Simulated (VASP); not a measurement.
```yaml
crystal:
  lattice:
    - [1.42489, -2.46797, 0.00000]
    - [1.42489, 2.46797, 0.00000]
    - [0.00000, 0.00000, 4.54445]
  atoms:
    - { symbol: Ti, position: [0.33333, 0.66667, 0.25000] }
    - { symbol: Ti, position: [0.66667, 0.33333, 0.75000] }
```

Level of theory: LDA (Ceperley-Alder, Perdew-Zunger), VASP's LDA PAW potentials (set 64) (plane waves; VASP). Numerical set-up: 480 eV cut-off, 18×18×10 Γ-centred mesh, first-order Methfessel-Paxton smearing of 0.10 eV, potentials Ti_sv.

Each row applies one change to this cell, which was relaxed at other settings and keeps the small stress of the first row; at a fixed cut-off the stress holds a Pulay part, so it need not integrate to ΔE exactly. Stress is in GPa, positive when the cell is compressed.

```csv
change,ΔE (meV/atom),σxx,σyy,σzz,"largest shear component, with its sign (GPa)",largest force (eV/Å)
none,0.0,0.89,0.89,0.19,0.00,0.000
biaxial strain of +0.5 % in the xy plane,-0.4,-0.54,-0.54,-0.73,0.00,0.000
biaxial strain of -0.5 % in the xy plane,1.9,2.36,2.36,1.15,0.00,0.000
biaxial strain of +1.0 % in the xy plane,0.6,-1.91,-1.91,-1.60,0.00,0.000
biaxial strain of -1.0 % in the xy plane,5.2,3.88,3.88,2.16,0.00,0.000
biaxial strain of +1.5 % in the xy plane,3.0,-3.23,-3.23,-2.44,0.00,0.000
biaxial strain of -1.5 % in the xy plane,10.0,5.46,5.46,3.21,0.00,0.000
biaxial strain of +2.0 % in the xy plane,6.7,-4.50,-4.50,-3.24,0.00,0.000
biaxial strain of -2.0 % in the xy plane,16.4,7.08,7.08,4.30,0.00,0.000
biaxial strain of +2.5 % in the xy plane,11.7,-5.69,-5.69,-3.99,0.00,0.000
biaxial strain of -2.5 % in the xy plane,?,?,?,?,?,?
biaxial strain of +3.0 % in the xy plane,?,?,?,?,?,?
biaxial strain of -3.0 % in the xy plane,33.9,10.44,10.44,6.67,0.00,0.000
```

Some entries are withheld; supply them.

- biaxial strain of -2.5 % in the xy plane, ΔE (meV/atom): 24.4
- biaxial strain of -2.5 % in the xy plane, σxx: 8.74
- biaxial strain of -2.5 % in the xy plane, σyy: 8.74
- biaxial strain of -2.5 % in the xy plane, σzz: 5.46
- biaxial strain of -2.5 % in the xy plane, largest shear component, with its sign (GPa): 0.00
- biaxial strain of -2.5 % in the xy plane, largest force (eV/Å): 0.000
- biaxial strain of +3.0 % in the xy plane, ΔE (meV/atom): 17.9
- biaxial strain of +3.0 % in the xy plane, σxx: -6.86
- biaxial strain of +3.0 % in the xy plane, σyy: -6.86
- biaxial strain of +3.0 % in the xy plane, σzz: -4.72
- biaxial strain of +3.0 % in the xy plane, largest shear component, with its sign (GPa): 0.00
- biaxial strain of +3.0 % in the xy plane, largest force (eV/Å): 0.000

Failed runs are left out, and for metals the shear rows, which the mesh's noise covers.

The compound is Ti in the hcp structure.
